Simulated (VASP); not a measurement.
OSZICAR of a VASP run on Yb (fcc):

File OSZICAR:
```
       N       E                     dE             d eps       ncg     rms          rms(c)
DAV:   1     0.213384826183E+02    0.21338E+02   -0.48617E+03   944   0.996E+02
DAV:   2     0.163309862878E+02   -0.50075E+01   -0.48568E+01  1088   0.591E+01
DAV:   3     0.162838450595E+02   -0.47141E-01   -0.47024E-01  1472   0.679E+00
DAV:   4     0.162837901854E+02   -0.54874E-04   -0.54873E-04  1120   0.183E-01
DAV:   5     0.162837900728E+02   -0.11265E-06   -0.11255E-06  1336   0.709E-03    0.100E+01
DAV:   6     0.146731442443E+02   -0.16106E+01   -0.19254E+00   896   0.129E+01    0.427E+00
DAV:   7     0.145536957307E+02   -0.11945E+00   -0.14574E-01   896   0.446E+00    0.134E+00
DAV:   8     0.146831414057E+02    0.12945E+00   -0.15783E-01   896   0.413E+00    0.371E-01
DAV:   9     0.145914935902E+02   -0.91648E-01   -0.13582E-01   912   0.251E+00    0.972E-02
DAV:  10     0.145785988956E+02   -0.12895E-01   -0.86365E-02   912   0.162E+00    0.137E-01
DAV:  11     0.145804612572E+02    0.18624E-02   -0.11615E-01   904   0.342E+00    0.100E-01
DAV:  12     0.145988506714E+02    0.18389E-01   -0.16019E-02   896   0.141E+00    0.100E-01
DAV:  13     0.146013026531E+02    0.24520E-02   -0.55622E-03   928   0.917E-01    0.942E-02
DAV:  14     0.145800354949E+02   -0.21267E-01   -0.10188E-01   896   0.269E+00    0.281E-01
DAV:  15     0.145799030193E+02   -0.13248E-03   -0.26710E-03   952   0.713E-01    0.253E-01
DAV:  16     0.145796033407E+02   -0.29968E-03   -0.14620E-04  1016   0.151E-01    0.206E-01
DAV:  17     0.145778393125E+02   -0.17640E-02   -0.32757E-03   912   0.401E-01    0.138E-01
DAV:  18     0.145777992215E+02   -0.40091E-04   -0.32485E-05  1368   0.557E-02    0.112E-01
DAV:  19     0.145775379307E+02   -0.26129E-03   -0.21350E-04   896   0.112E-01    0.644E-02
DAV:  20     0.145774318343E+02   -0.10610E-03   -0.88010E-05   944   0.663E-02    0.368E-02
DAV:  21     0.145772504894E+02   -0.18134E-03   -0.17371E-04   896   0.969E-02    0.121E-02
DAV:  22     0.145772055681E+02   -0.44921E-04   -0.53352E-05   976   0.422E-02    0.127E-02
DAV:  23     0.145771622385E+02   -0.43330E-04   -0.40320E-05   896   0.443E-02    0.351E-03
DAV:  24     0.145771483661E+02   -0.13872E-04   -0.17550E-05   936   0.281E-02    0.524E-03
DAV:  25     0.145771448216E+02   -0.35445E-05   -0.80242E-06   904   0.227E-02    0.709E-04
DAV:  26     0.145771454139E+02    0.59236E-06   -0.37209E-07   936   0.629E-03
   1 F= 0.14577145E+02 E0= 0.14576845E+02  d E =0.145771E+02
       N       E                     dE             d eps       ncg     rms          rms(c)
DAV:   1     0.145770258297E+02   -0.11899E-03   -0.21225E-03   912   0.392E-01    0.474E-02
DAV:   2     0.145770952575E+02    0.69428E-04   -0.62484E-05   936   0.744E-02    0.280E-02
DAV:   3     0.145771235231E+02    0.28266E-04   -0.92332E-05  1000   0.799E-02    0.879E-03
DAV:   4     0.145771225697E+02   -0.95349E-06   -0.14374E-06   792   0.129E-02
   2 F= 0.14577123E+02 E0= 0.14576815E+02  d E =-.228443E-04
```

Problem. Which electronic solver shows in the log?

Solution. It is blocked Davidson (ALGO = Normal, or the opening steps of other solvers). The INCAR had ALGO = Normal.

Problem. Can the final energy be trusted as converged?

Solution. The calculation finished and met its thresholds. It stopped with EDIFF = 1E-6, NELM = 100, NSW = 60 and EDIFFG = -0.01 after 2 ionic steps (MS2 meta-GGA, plane waves, VASP's PBE PAW potentials (set 64)). The 4f electrons are frozen in the core of the lanthanide potential, so the 4f levels are missing from the bands. In divalent Yb the 4f shell is full and carries no moment, so no 4f magnetism is lost.

The compound is Yb in the fcc structure. This run relaxes it. Symmetry was kept, so distortions that lower it aren't found. The start is the result of an earlier pass.
